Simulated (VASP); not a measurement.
Consider the following.

```xyz
2
Lattice="0.0000 2.9081 2.9081 2.9081 0.0000 2.9081 2.9081 2.9081 0.0000" Properties=species:S:1:pos:R:3 pbc="T T T"
Hg     0.0000     0.0000     0.0000
S      1.4540     1.4540     1.4540
```

Level of theory: r2SCAN meta-GGA, VASP's PBE PAW potentials (set 64) (plane waves; VASP 6.6.1). Numerical set-up: 520 eV cut-off, 11×11×11 Γ-centred mesh, first-order Methfessel-Paxton smearing of 0.10 eV, potentials Hg S.

Unless said otherwise, spin-orbit coupling is left out, though it shifts the bands of the heavy elements here.

Predict the energy per atom (σ→0), pressure, band gap (on the k-mesh) with the smallest direct gap where there is one.

| Property | Result |
|---|---|
| band gap (on the k-mesh) | none (metal, semimetal or under 0.01 eV) |
| energy per atom (σ→0) | -28.851 eV/atom |
| pressure | 4.18 GPa |

The compound is HgS in the zinc blende structure, metacinnabar; cinnabar is the stable form. This cell is one point of a volume scan, at 0.94 of the reference volume.
